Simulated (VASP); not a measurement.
These are PBEsol GGA, VASP's PBE PAW potentials (set 64) (plane waves; VASP) values and carry that method's errors.

A VASP calculation is set up with these files.

### POSCAR
```
CoPt
1
    2.6900000000     0.0000000000     0.0000000000
    0.0000000000     2.6900000000     0.0000000000
    0.0000000000     0.0000000000     3.7000000000
Co Pt
1 1
Direct
  0.0000000000   0.0000000000   0.0000000000
  0.5000000000   0.5000000000   0.5000000000
```

**KPOINTS**
```
K-points
0
G
12 12 9
0 0 0
```

### INCAR
```
EDIFF = 1E-6   ! SCF stop (eV)
LORBIT = 10
ENCUT = 400
SIGMA = 0.1
ISIF = 3   ! ions, shape and volume
NELM = 100   ! most electronic steps
LREAL = .FALSE.
GGA = PS
LWAVE = .FALSE.
LASPH = .TRUE.   ! aspherical one-centre terms
ISMEAR = 1
NSW = 60
IBRION = 2
ISPIN = 2   ! spin-polarised
EDIFFG = -0.01
PREC = Accurate
LCHARG = .FALSE.
SYSTEM = CoPt
LMAXMIX = 6   ! l cut-off of mixed one-centre charges
MAGMOM = 2.0 0.0
ALGO = Normal
```

POTCAR, in this order: Co Pt (PBE.64 set). Program: vasp_std.

Energy and stress use the plane-wave basis of the starting cell. Unless said otherwise, spin-orbit coupling is left out, though it shifts the bands of the heavy elements here.

### Question
Estimate the energy per atom (σ→0), cell moment, volume per atom, band gap (on the k-mesh).

### Answer

```
Item                                                         Value
------------------------  ----------------------------------------
energy per atom (σ→0)                               -7.424 eV/atom
cell moment                                                2.22 μB
band gap (on the k-mesh)  none (metal, semimetal or under 0.01 eV)
volume per atom                                     12.91 Å^3/atom
```

File OSZICAR:
```
...
   4 F= -.14847577E+02 E0= -.14847538E+02  d E =-.256602E-01  mag=     2.2207
       N       E                     dE             d eps       ncg     rms          rms(c)
DAV:   1    -0.148476656306E+02   -0.88698E-04   -0.34567E-03  8272   0.515E-01    0.618E-02
DAV:   2    -0.148476787082E+02   -0.13078E-04   -0.26142E-04  9876   0.471E-01    0.110E-01
DAV:   3    -0.148476106622E+02    0.68046E-04   -0.19629E-04  9410   0.424E-01    0.286E-02
DAV:   4    -0.148476014454E+02    0.92168E-05   -0.24286E-05 10732   0.786E-02    0.975E-03
DAV:   5    -0.148476006720E+02    0.77340E-06   -0.15731E-06  4716   0.179E-02
   5 F= -.14847601E+02 E0= -.14847564E+02  d E =-.236887E-04  mag=     2.2220
```

The compound is CoPt in the L1_0 structure. This run relaxes it. Symmetry was kept, so distortions that lower it aren't found.
